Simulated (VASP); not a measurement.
All values below come from PBE GGA, VASP's PBE PAW potentials (set 64) (plane waves; VASP).

VASP ran on this input.

### POSCAR
```
Mg2Ge
1
    0.0000000000     3.1913000000     3.1913000000
    3.1913000000     0.0000000000     3.1913000000
    3.1913000000     3.1913000000     0.0000000000
Mg Ge
2 1
Direct
  0.7500000000   0.7500000000   0.7500000000
  0.2500000000   0.2500000000   0.2500000000
  0.0000000000   0.0000000000   0.0000000000
```

**INCAR**
```
! general
SYSTEM =Mg2Ge
PREC   =Accurate
ENCUT  =300
LREAL  =.FALSE.
LASPH  =.TRUE.

! electronic loop
EDIFF  =1E-6
NELM   =100
ALGO   =Normal
LMAXMIX=4

! smearing
ISMEAR =1
SIGMA  =0.1

! functional
GGA    =PE

! ions
ISIF   =2

! output
LWAVE  =.FALSE.
LCHARG =.FALSE.
```

KPOINTS:
```
Regular mesh
0
G
 7 7 7
```

POTCAR, in this order: Mg Ge_d (PBE.64 set). Program: vasp_std.

The run wrote:

OSZICAR:
```
       N       E                     dE             d eps       ncg     rms          rms(c)
DAV:   1     0.672499376305E+02    0.67250E+02   -0.69845E+03   520   0.165E+03
DAV:   2    -0.103397198886E+01   -0.68284E+02   -0.66516E+02   530   0.317E+02
DAV:   3    -0.864387511892E+01   -0.76099E+01   -0.75867E+01   665   0.844E+01
DAV:   4    -0.882308380245E+01   -0.17921E+00   -0.17917E+00   575   0.136E+01
DAV:   5    -0.882655484685E+01   -0.34710E-02   -0.34710E-02   682   0.192E+00    0.325E+00
DAV:   6    -0.842740794450E+01    0.39915E+00   -0.56428E-01   630   0.406E+00    0.171E+00
DAV:   7    -0.834479769727E+01    0.82610E-01   -0.28267E-01   635   0.359E+00    0.536E-01
DAV:   8    -0.834562778772E+01   -0.83009E-03   -0.17185E-02   635   0.216E+00    0.125E-01
DAV:   9    -0.834554899746E+01    0.78790E-04   -0.11235E-03   640   0.611E-01    0.249E-02
DAV:  10    -0.834556854975E+01   -0.19552E-04   -0.58965E-05   600   0.788E-02    0.107E-02
DAV:  11    -0.834557553957E+01   -0.69898E-05   -0.13382E-05   560   0.420E-02    0.289E-03
DAV:  12    -0.834557571360E+01   -0.17403E-06   -0.13882E-06   470   0.141E-02
   1 F= -.83455757E+01 E0= -.83456382E+01  d E =0.187560E-03
```

OUTCAR:
```
------------------------ aborting loop because EDIFF is reached ----------------------------------------
  FORCE on cell =-STRESS in cart. coord.  units (eV):
  Direction    XX          YY          ZZ          XY          YZ          ZX
  --------------------------------------------------------------------------------------
  Total        0.0903972      0.0903972      0.0903972      0.0000000      0.0000000     -0.0000000
  in kB        2.2280892      2.2280892      2.2280892      0.0000000      0.0000000     -0.0000000
  external PRESSURE =       2.2280892 kB  Pullay stress =       0.0000000 kB
  volume of cell :       65.00
      direct lattice vectors                 reciprocal lattice vectors
     0.000000000  3.191300000  3.191300000    -0.156675963  0.156675963  0.156675963
     3.191300000  0.000000000  3.191300000     0.156675963 -0.156675963  0.156675963
     3.191300000  3.191300000  0.000000000     0.156675963  0.156675963 -0.156675963
  FREE ENERGIE OF THE ION-ELECTRON SYSTEM (eV)
  ---------------------------------------------------
  free  energy   TOTEN  =        -8.3455757136 eV

  energy  without entropy=       -8.3457632734  energy(sigma->0) =       -8.34563823
```
(Selected blocks of OUTCAR.)

File OUTCAR:
```
 val. band max:        3.5330513451   @ k =   0.0000   0.0000   0.0000

 cond. band min:       3.8121242306   @ k =   0.4286   0.4286   0.0000


 Fermi energy:         3.7287631844

 k-point     1 :       0.0000    0.0000    0.0000
  band No.  band energies     occupation
      1     -20.1591      2.00000
      2     -20.1591      2.00000
      3     -20.1591      2.00000
      4     -20.1409      2.00000
      5     -20.1409      2.00000
      6      -6.2159      2.00000
      7       3.5330      2.01831
      8       3.5331      2.01832
      9       3.5331      2.01832
     10       4.5752     -0.00000
     11       6.3527      0.00000
     12       6.3527      0.00000
     13       6.3527      0.00000

 k-point     2 :       0.1429    0.0000    0.0000
  band No.  band energies     occupation
      1     -20.1599      2.00000
      2     -20.1594      2.00000
      3     -20.1594      2.00000
      4     -20.1419      2.00000
      5     -20.1419      2.00000
      6      -6.0475      2.00000
      7       1.9414      2.00000
      8       3.3357      2.00000
      9       3.3358      2.00000
     10       5.1802     -0.00000
     11       6.6899      0.00000
     12       6.6899      0.00000
     13       7.0117      0.00000

 k-point     3 :       0.2857    0.0000    0.0000
  band No.  band energies     occupation
      1     -20.1597      2.00000
      2     -20.1590      2.00000
      3     -20.1590      2.00000
      4     -20.1417      2.00000
      5     -20.1417      2.00000
      6      -5.5901      2.00000
      7       0.1073      2.00000
      8       3.0141      2.00000
      9       3.0141      2.00000
     10       4.8382     -0.00000
     11       6.7040      0.00000
     12       6.7040      0.00000
     13       8.6032      0.00000

 k-point     4 :       0.4286    0.0000    0.0000
  band No.  band energies     occupation
      1     -20.1596      2.00000
      2     -20.1588      2.00000
      3     -20.1588      2.00000
...
```

At this cut-off the stress carries a Pulay error, which pulls relaxed volumes low.

The structure comes from a computed database's Mg2Ge entry; how it stands against other phases isn't given here. The cell was not relaxed at this level. The run is one of a series of settings (KPOINTS 7×7×7 Γ-centred mesh against the base run), some of them coarse on purpose.
